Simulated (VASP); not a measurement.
All values below come from PBE GGA, VASP's PBE PAW potentials (set 64) (plane waves; VASP).

A VASP calculation is set up with these files.

File POSCAR:
```
Ni3Al
1
    7.1281885433     0.0000000000     0.0000000000
    0.0000000000     3.5640942717     0.0000000000
   -0.0000000000     0.0000000000     3.5640942717
Al Ni
2 6
Direct
  0.0000000000   0.0000000000   0.0000000000
  0.5000000000   0.0000000000   0.0000000000
  0.0000000000   0.5000000000   0.5000000000
  0.5000000000   0.5000000000   0.5000000000
  0.2500000000   0.0000000000   0.5000000000
  0.7500000000   0.0000000000   0.5000000000
  0.2500000000   0.5000000000   0.0000000000
  0.7500000000   0.5000000000   0.0000000000
```

INCAR:
```
# general
SYSTEM  = Ni3Al
PREC    = Accurate
ENCUT   = 400
LREAL   = F
LASPH   = T

# electronic loop
EDIFF   = 1E-6
NELM    = 100   # most electronic steps
ALGO    = Normal
LMAXMIX = 4

# smearing
ISMEAR  = 0
SIGMA   = 0.05   # width (eV)

# functional
GGA     = PE

# spin
ISPIN   = 2   # spin-polarised
MAGMOM  = 8*0.0

# ions
ISIF    = 2   # forces and stress, cell fixed

# output
LWAVE   = F
LCHARG  = F
LORBIT  = 11   # lm-projected
```

### KPOINTS
```
Automatic mesh
0
Gamma
5 10 10
0 0 0
```

POTCAR, in this order: Al Ni (PBE.64 set). Program: vasp_std.

The resulting files:

OUTCAR:
```
 ion  position               nearest neighbor table
   1  0.000  0.000  0.000-   5 2.52   6 2.52   7 2.52   8 2.52   5 2.52   6 2.52   7 2.52   8 2.52
                             3 2.52   3 2.52   3 2.52   3 2.52
   2  0.500  0.000  0.000-   5 2.52   6 2.52   7 2.52   8 2.52   5 2.52   6 2.52   7 2.52   8 2.52
                             4 2.52   4 2.52   4 2.52   4 2.52
   3  0.000  0.500  0.500-   5 2.52   6 2.52   7 2.52   8 2.52   7 2.52   8 2.52   5 2.52   6 2.52
                             1 2.52   1 2.52   1 2.52   1 2.52
   4  0.500  0.500  0.500-   5 2.52   6 2.52   7 2.52   8 2.52   7 2.52   8 2.52   5 2.52   6 2.52
                             2 2.52   2 2.52   2 2.52   2 2.52
   5  0.250  0.000  0.500-   1 2.52   2 2.52   3 2.52   4 2.52   1 2.52   2 2.52   3 2.52   4 2.52
                             7 2.52   7 2.52   7 2.52   7 2.52
   6  0.750  0.000  0.500-   1 2.52   2 2.52   3 2.52   4 2.52   1 2.52   2 2.52   3 2.52   4 2.52
                             8 2.52   8 2.52   8 2.52   8 2.52
   7  0.250  0.500  0.000-   1 2.52   2 2.52   3 2.52   4 2.52   3 2.52   4 2.52   1 2.52   2 2.52
                             5 2.52   5 2.52   5 2.52   5 2.52
   8  0.750  0.500  0.000-   1 2.52   2 2.52   3 2.52   4 2.52   3 2.52   4 2.52   1 2.52   2 2.52
                             6 2.52   6 2.52   6 2.52   6 2.52
  LATTYP: Found a simple tetragonal cell.
 ALAT       =     3.5640942717
 C/A-ratio  =     2.0000000000
 Subroutine PRICEL returns following result:
  LATTYP: Found a simple cubic cell.
 ALAT       =     3.5640942716
 Subroutine GETGRP returns: Found 16 space group operations
The static configuration has the point symmetry D_4h.
...
```

### OSZICAR
```
       N       E                     dE             d eps       ncg     rms          rms(c)
DAV:   1     0.415026600597E+03    0.41503E+03   -0.24197E+04  9828   0.183E+03
DAV:   2    -0.175875271908E+02   -0.43261E+03   -0.42014E+03  9828   0.390E+02
DAV:   3    -0.512031197489E+02   -0.33616E+02   -0.31087E+02 10689   0.139E+02
DAV:   4    -0.521891692598E+02   -0.98605E+00   -0.97321E+00 11022   0.246E+01
DAV:   5    -0.522189979560E+02   -0.29829E-01   -0.29822E-01 12477   0.344E+00    0.274E+01
DAV:   6    -0.544415878721E+02   -0.22226E+01   -0.16456E+02 11141   0.145E+02    0.301E+01
DAV:   7    -0.438123312622E+02    0.10629E+02   -0.46286E+01 10924   0.772E+01    0.313E+00
DAV:   8    -0.438325178999E+02   -0.20187E-01   -0.13001E+00 10628   0.718E+00    0.233E+00
DAV:   9    -0.437706566904E+02    0.61861E-01   -0.18658E-01 12371   0.525E+00    0.782E-01
DAV:  10    -0.437681502305E+02    0.25065E-02   -0.26169E-02 12349   0.369E+00    0.363E-01
DAV:  11    -0.437666836180E+02    0.14666E-02   -0.26409E-03 12666   0.915E-01    0.210E-01
DAV:  12    -0.437662093597E+02    0.47426E-03   -0.56081E-04 11081   0.196E-01    0.762E-02
DAV:  13    -0.437661811089E+02    0.28251E-04   -0.12129E-04 12892   0.135E-01    0.377E-02
DAV:  14    -0.437661790500E+02    0.20588E-05   -0.16863E-05 10975   0.393E-02    0.164E-02
DAV:  15    -0.437661759183E+02    0.31317E-05   -0.96974E-06 11348   0.297E-02    0.754E-03
DAV:  16    -0.437661763591E+02   -0.44071E-06   -0.35898E-07  5775   0.590E-03
   1 F= -.43766176E+02 E0= -.43758992E+02  d E =-.143684E-01  mag=    -0.0028
```

File OUTCAR:
```
------------------------ aborting loop because EDIFF is reached ----------------------------------------
  FORCE on cell =-STRESS in cart. coord.  units (eV):
  Direction    XX          YY          ZZ          XY          YZ          ZX
  --------------------------------------------------------------------------------------
  Total       -0.1480012     -0.1483628     -0.1483628      0.0000000      0.0000000     -0.0000000
  in kB       -2.6187763     -2.6251742     -2.6251742      0.0000000      0.0000000     -0.0000000
  external PRESSURE =      -2.6230416 kB  Pullay stress =       0.0000000 kB
  volume of cell :       90.55
      direct lattice vectors                 reciprocal lattice vectors
     7.128188543  0.000000000  0.000000000     0.140288096  0.000000000  0.000000000
     0.000000000  3.564094272  0.000000000     0.000000000  0.280576192  0.000000000
     0.000000000  0.000000000  3.564094272     0.000000000  0.000000000  0.280576192
 POSITION                                       TOTAL-FORCE (eV/Angst)
 -----------------------------------------------------------------------------------
      0.00000      0.00000      0.00000         0.000000      0.000000     -0.000000
      3.56409      0.00000      0.00000         0.000000      0.000000     -0.000000
      0.00000      1.78205      1.78205         0.000000     -0.000000     -0.000000
      3.56409      1.78205      1.78205         0.000000     -0.000000      0.000000
      1.78205      0.00000      1.78205         0.000000      0.000000      0.000000
      5.34614      0.00000      1.78205        -0.000000      0.000000     -0.000000
      1.78205      1.78205      0.00000        -0.000000      0.000000     -0.000000
      5.34614      1.78205      0.00000        -0.000000      0.000000     -0.000000
 -----------------------------------------------------------------------------------
    total drift:                                0.000000     -0.000000     -0.000000
  FREE ENERGIE OF THE ION-ELECTRON SYSTEM (eV)
  ---------------------------------------------------
  free  energy   TOTEN  =       -43.7661763591 eV

  energy  without entropy=      -43.7518080031  energy(sigma->0) =      -43.75899218

 total charge

# of ion       s       p       d       tot
------------------------------------------
    1        0.407   0.391   0.000   0.799
    2        0.407   0.391   0.000   0.799
    3        0.492   0.513   8.378   9.382
    4        0.492   0.513   8.378   9.382
    5        0.492   0.513   8.378   9.382
    6        0.492   0.513   8.378   9.382
    7        0.492   0.513   8.378   9.382
    8        0.492   0.513   8.378   9.382
--------------------------------------------------
tot          3.764   3.858  50.266  57.889

 magnetization (x)

# of ion       s       p       d       tot
------------------------------------------
    1       -0.000   0.000   0.000   0.000
    2       -0.000   0.000   0.000   0.000
    3        0.000   0.000  -0.001  -0.001
    4        0.000   0.000  -0.001  -0.001
    5        0.000   0.000  -0.001  -0.001
    6        0.000   0.000  -0.001  -0.001
    7        0.000   0.000  -0.001  -0.001
    8        0.000   0.000  -0.001  -0.001
--------------------------------------------------
tot          0.000   0.000  -0.007  -0.007
```
(Selected blocks of OUTCAR.)

The compound is Ni3Al in the L1_2 structure. It was relaxed first. All moments start at zero here, so the run stays in the non-magnetic state. Ni3Al is a weak ferromagnet, and finding that state takes a start with finite moments.
